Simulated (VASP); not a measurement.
V$_{3}$Si (A15): the formation energy from VASP (plane waves, PAW) at several levels of theory. The references are the elements' solids at the same level; no temperature or zero-point terms are added.

```
level   formation energy (eV/atom)
------  --------------------------
LDA                         -0.512
PBEsol                      -0.513
```

The cell of the LDA run:

```cif
data_Si2V6
_chemical_formula_sum 'V6 Si2'
_space_group_name_H-M_alt 'Pm-3n'
_space_group_IT_number 223
_space_group_name_Hall '-P 4n 2 3'
_cell_length_a 4.60119
_cell_length_b 4.60119
_cell_length_c 4.60119
_cell_angle_alpha 90.000
_cell_angle_beta 90.000
_cell_angle_gamma 90.000
loop_
_atom_site_label
_atom_site_type_symbol
_atom_site_symmetry_multiplicity
_atom_site_Wyckoff_symbol
_atom_site_fract_x
_atom_site_fract_y
_atom_site_fract_z
_atom_site_occupancy
V1 V 6 c 0.00000 0.50000 0.25000 1
Si1 Si 2 a 0.00000 0.00000 0.00000 1
```

Only levels that ran to the end are used. Left out are those held back, those with too coarse a band path, GW runs whose mesh misses a band edge, hybrids' fits of cells that aren't cubic and levels without matching references; a question may draw on a part of the rest.
